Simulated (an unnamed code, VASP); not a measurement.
# Cross-check of ZrSi26C27 (Zr_Si) between VASP and the unnamed code, part 2 of 2

Aim: how closely do two programs agree when they are given the same cell, functional and k mesh? Of the first pair: The structure shown is the start of the unnamed-code relaxation below; VASP solves that cell, so the two are compared at the walk's first step.

VASP 6.6.1 and the unnamed code.

So far. Step 3 (VASP: single point, r2SCAN, start cell, pair 1): The run ends at a pressure of 3.25 GPa, with forces up to 11 eV/Å.

## Step 4: Differences

Known differences besides the potentials themselves: VASP starts from the moments at which the unnamed code ended; VASP keeps PBE cores, the unnamed code makes them for the functional; fixed occupations in the unnamed code, narrow Gaussian smearing in VASP; the cutoff is 500 eV in the unnamed code and 580 eV in VASP (PREC = Accurate, projectors in real space). Total energies have different zeros and are not compared.

Forces on 9 of the 54 atoms, those with the largest forces and the largest differences (eV/Å; atoms numbered as in POSCAR):

```tsv
atom	unnamed code x, y, z	VASP x, y, z
Si6	-1.788, -1.059, -1.308	-1.720, -0.992, -1.288
Si11	-1.156, -0.119, 0.166	-1.347, -0.181, 0.151
Si12	0.387, -0.683, -0.541	0.392, -0.511, -0.546
Si24	0.684, 2.069, 0.624	0.699, 2.075, 0.634
C35	3.914, -4.097, -4.776	3.853, -4.143, -4.793
C41	-6.477, 6.166, -6.112	-6.534, 6.303, -6.268
C43	-4.449, -3.719, 4.043	-4.396, -3.786, 4.022
C44	3.129, 3.256, 3.500	3.179, 3.258, 3.548
Zr54	2.633, -1.696, 2.519	2.644, -1.678, 2.681
```

The forces differ by 52 meV/Å r.m.s., which is 3.5 % of the r.m.s. force of 1.514 eV/Å (both taken over all components). Moments aren't recorded for both runs of this pair, so they may hold unlike magnetic states. The cell carries a charge of +1 e against a uniform background, so its pressure also hangs on how the neutralising background is counted, and in a defect's cell a gap may be the spacing between its levels.

## Step 5: unnamed code: relaxation, r2SCAN

This run makes the geometry at which the two programs are then compared.

The structure compared here is the end of the unnamed-code relaxation.

This is the run of step 2 again, met here at its other cell.

## Step 6: VASP: single point, r2SCAN, relaxed atoms in a fixed cell, pair 2

The same cell, functional and mesh now go to VASP, with its own data sets.

INCAR

```
SYSTEM = ZrSi26C27
PREC = Accurate
ENCUT = 580
EDIFF = 1E-06
NELM = 200
ISMEAR = 0
SIGMA = 0.01
LREAL = Auto
ALGO = Normal
METAGGA = R2SCAN
LASPH = .TRUE.
NELECT = 223
NBANDS = 152
ISPIN = 2
MAGMOM = 0 0 0 0 -0 -0 0 -0 0 0 0 0 0 -0 0 0 0 -0 0 -0 0 0 0 0 0 0 0.02 0.01 0.01 0.01 0.01 0.01 0.01 0.01 0.08 0.04 0.01 0.02 0.01 0.01 0.08 0.02 0.06 0.01 0.01 0.01 0.05 0.02 0.01 0.01 0.04 0.01 0.03 0.05
LMAXMIX = 4
LORBIT = 11
LWAVE = .FALSE.
LCHARG = .FALSE.
ISIF = 2
ISYM = 0
NUPDOWN = 1
GGA_COMPAT = .FALSE.
LMIXTAU = .TRUE.
KPAR = 4
```

POSCAR

```
ZrSi26C27
1.0
    0.0000000000      6.5348887300      6.5348887300
    6.5348887300      0.0000000000      6.5348887300
    6.5348887300      6.5348887300      0.0000000000
Si C Zr
26 27 1
Direct
    0.0007748329      0.0005960745      0.9996277347
    0.0009506317      0.0007942876      0.3328584255
    0.9971065613      0.0053721854      0.6661033051
    0.0010292708      0.3337279668      0.9998530191
    0.0014178799      0.3340734670      0.3331402849
    0.0013308253      0.3340040788      0.6660245251
    0.9968067558      0.6671996359      0.0044501548
    0.0012090588      0.6670422943      0.3330632510
    0.9954918626      0.6675908462      0.6664921924
    0.3341735226      0.9998659697      0.9992988651
    0.3343893312      0.0043581450      0.3295922307
    0.3343279203      0.0017446899      0.6661028793
    0.3345459571      0.3297043018      0.0041505138
    0.3344473434      0.3338407510      0.3330220603
    0.3349681160      0.3283887699      0.6664322031
    0.3343726828      0.6670203079      0.0009990294
    0.3347922353      0.6673564974      0.3280835048
    0.6674959344      0.0003305495      0.9998681516
    0.6678314166      0.0004441021      0.3326957941
    0.6672595992      0.0000474835      0.6659607587
    0.6679373892      0.3334728613      0.9995835413
    0.6681628297      0.3336161006      0.3328268765
    0.6724145686      0.3300981204      0.6660475610
    0.6671320501      0.6668333239      0.9993566563
    0.6716991793      0.6669821859      0.3296933524
    0.6690515113      0.6669415117      0.6660716751
    0.0839959602      0.0836880495      0.0830739958
    0.0842258547      0.0839371067      0.4163978323
    0.0840275503      0.0840093096      0.7496687902
    0.0843798402      0.4171724918      0.0829903992
    0.0845100480      0.4172114224      0.4164148441
    0.0845040238      0.4173365775      0.7498904522
    0.0840081312      0.7504170862      0.0832008380
    0.0843533221      0.7505938823      0.4166922201
    0.0515889160      0.7619380159      0.7608350586
    0.4174197693      0.0827258580      0.0826801299
    0.4175801912      0.0838702912      0.4161672514
    0.4173302984      0.0818039947      0.7498365774
    0.4176606362      0.4167773503      0.0831714113
    0.4178500424      0.4171300844      0.4166359384
    0.4289242241      0.3853471663      0.7603995448
    0.4171764360      0.7500689711      0.0818484447
    0.4279010791      0.7604824207      0.3869189982
    0.4238543803      0.7565977147      0.7559507887
    0.7506883352      0.0834911613      0.0829229963
    0.7508383093      0.0836256547      0.4163237292
    0.7498760136      0.0828954021      0.7500214376
    0.7508824295      0.4168313731      0.0830570887
    0.7512842843      0.4169521799      0.4163355518
    0.7512818577      0.4167947973      0.7496364541
    0.7497481227      0.7503370909      0.0827325588
    0.7511725898      0.7503026547      0.4161677185
    0.7487220526      0.7502876775      0.7499044716
    0.3301499818      0.6637144051      0.6648714668
```

KPOINTS

```
Points of the shifted mesh
8
Reciprocal
 0.2500000000  0.2500000000  0.2500000000 1
 0.2500000000  0.2500000000  0.7500000000 1
 0.2500000000  0.7500000000  0.2500000000 1
 0.2500000000  0.7500000000  0.7500000000 1
 0.7500000000  0.2500000000  0.2500000000 1
 0.7500000000  0.2500000000  0.7500000000 1
 0.7500000000  0.7500000000  0.2500000000 1
 0.7500000000  0.7500000000  0.7500000000 1
```

The projector-augmented-wave data sets are Si, C and Zr_sv (PBE family, release 64).

On the command line:

```
$ mpirun -np 8 vasp_std
```

Numbers of over 12 decimals in the logs are rounded to 6 here.

Log:

```text
[banner, memory and clock lines left out]
running    8 mpi-ranks, on    1 nodes
[...]
[... a notice as in an earlier step ...]

 [... a notice as in an earlier step ...]

 LDA part: xc-table for (None), standard interpolation
 POSCAR, INCAR and KPOINTS ok, starting setup
[...]
entering main loop
       N       E                     dE             d eps       ncg     rms          rms(c)
DAV:   1     0.709429294403E+03    0.70943E+03   -0.11313E+05  4864   0.150E+03
DAV:   2    -0.533619006418E+03   -0.12430E+04   -0.11695E+04  5936   0.272E+02
DAV:   3    -0.625039582496E+03   -0.91421E+02   -0.90224E+02  6200   0.674E+01
DAV:   4    -0.629113262245E+03   -0.40737E+01   -0.40652E+01  7624   0.123E+01
DAV:   5    -0.629226406556E+03   -0.11314E+00   -0.11312E+00  6248   0.161E+00BRMIX: very serious problems
 the old and the new charge density differ
 old charge density:   224.00000 new  223.00000
BRMIX: very serious problems
 the old and the new charge density differ
 old charge density:   224.00000 new  223.00000
BRMIX: very serious problems
 the old and the new charge density differ
 old charge density:   224.00000 new  223.00000
BRMIX: very serious problems
 the old and the new charge density differ
 old charge density:   224.00000 new  223.00000
    0.548E+01
DAV:   6    -0.561988578474E+03    0.67238E+02   -0.15540E+02  5728   0.248E+01    0.284E+01
DAV:   7    -0.533529489576E+03    0.28459E+02   -0.11036E+01  5536   0.859E+00    0.113E+01
DAV:   8    -0.539410960823E+03   -0.58815E+01   -0.14112E+01  5472   0.916E+00    0.677E+00
DAV:   9    -0.539386027568E+03    0.24933E-01   -0.25540E+00  5688   0.497E+00    0.321E+00
[...]
DAV:  17    -0.541565326562E+03   -0.24165E-03   -0.13365E-04  5216   0.382E-02    0.931E-03
DAV:  18    -0.541565324480E+03    0.20823E-05   -0.58716E-06  5936   0.773E-03    0.491E-03
DAV:  19    -0.541565324655E+03   -0.17478E-06   -0.21599E-06  3504   0.480E-03
   1 F= -.54156532E+03 E0= -.54156531E+03  d E =-.279723E-04  mag=     1.0000
```

Parts of OUTCAR (step 6):

```text
  FREE ENERGIE OF THE ION-ELECTRON SYSTEM (eV)
  ---------------------------------------------------
  free  energy   TOTEN  =      -541.5653246547 eV

  energy  without entropy=     -541.5652966825  energy(sigma->0) =     -541.56531067

 magnetization (x)
# of ion       s       p       d       tot
------------------------------------------
    1       -0.001  -0.000   0.000  -0.001
    2       -0.001  -0.000   0.000  -0.001
    3       -0.001   0.002   0.000   0.001
    4       -0.001  -0.000   0.000  -0.001
    5       -0.001  -0.000   0.000  -0.001
    6       -0.000  -0.000   0.000  -0.001
    7       -0.001   0.002   0.000   0.000
    8       -0.000  -0.001   0.000  -0.001
    9       -0.001   0.000   0.000  -0.001
   10       -0.001  -0.001   0.000  -0.002
   11       -0.001   0.001   0.000   0.001
   12       -0.000   0.001   0.000   0.000
   13       -0.001   0.001   0.000   0.000
[...]
--------------------------------------------------
tot          0.013   0.543   0.100   0.655
```

The run ends at a pressure of 0.83 GPa, with forces up to 0.026 eV/Å.

## Step 7: Differences

What differs besides the data sets and the points named for the pairs above, as far as they apply: site moments are counted in spheres of each program's own size. Total energies have different zeros and are not compared.

Both answers:

```tsv
quantity	unnamed code	VASP	difference
total moment, fixed by the input (μB)	1.00	1.00	0.00
moment on Zr54 (μB)	0.05	0.11	-0.06
moment on C35 (μB)	0.09	0.08	+0.01
moment on C41 (μB)	0.08	0.07	+0.01
moment on C43 (μB)	0.06	0.06	0.00
```

The largest component of a force difference here is 17 meV/Å. The cell carries a charge of +1 e against a uniform background, so its pressure also hangs on how the neutralising background is counted, and in a defect's cell a gap may be the spacing between its levels.

## Step 8: Summary of results

* r.m.s. force difference (single point, r2SCAN, start cell, pair 1): 3.5 % of the r.m.s. force
* difference in moment on Zr54 (single point, r2SCAN, relaxed atoms in a fixed cell, pair 2): -0.056 μB

In words: The r.m.s. force difference is 3.5 % of the r.m.s. force (single point, r2SCAN, start cell, pair 1), beyond the 3 % picked in this series as the mark of a large difference. What causes the difference of the single point, r2SCAN, start cell, pair 1 pair stays open here. How closely two codes agree says nothing of how well the functional describes the real material.

[Lines on the potential files, build, host, timing and source positions are cut from VASP's logs without a mark.]

[Logs are printed without paths, hosts, clocks, repeated set-up lines and the standing remarks that a program may print on its own settings, such as how far it seeks lower states.]

[Hosts, paths, dates, database ids (printed as entryN), source tags and the programs' standing remarks are cut or masked in the printed files.]

[VASP runs that did not converge can be left out without a line of their own.]
